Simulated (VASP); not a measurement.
```xyz
2
Lattice="0.0000 2.1900 2.1900 2.1900 0.0000 2.1900 2.1900 2.1900 0.0000" Properties=species:S:1:pos:R:3 pbc="T T T"
Al     0.0000     0.0000     0.0000
N      1.0950     1.0950     1.0950
```

Computed with G0W0 on PBE orbitals, VASP's PBE PAW potentials (set 64) (plane waves; VASP). Settings: PREC = Normal, 500 eV cut-off, 4×4×4 Γ-centred mesh, Gaussian smearing of 0.010 eV, potentials Al_GW N_GW_new.

The mesh is coarse and the basis finite, so the quasiparticle values are not converged.

Task: The job: AlN (zinc blende), 2 atoms, G0W0@PBE, GW step alone (64 bands, 64 frequency points, 150 eV cut-off for the response function), 500 eV, 4×4×4 Γ-centred mesh. Roughly how much core time does it take on a busy server core?

Result: About 50 core-seconds (one run on a shared machine, a rough figure). It had 8 irreducible k-points, 64 bands, up to 544 plane waves and 0 electronic steps.

The compound is AlN in the zinc blende structure, a metastable form; wurtzite is the usual one. The cell was not relaxed at this level. The k-mesh is coarse (spacing up to 0.62 per Å, 2π included), so the numbers may not be converged in it.
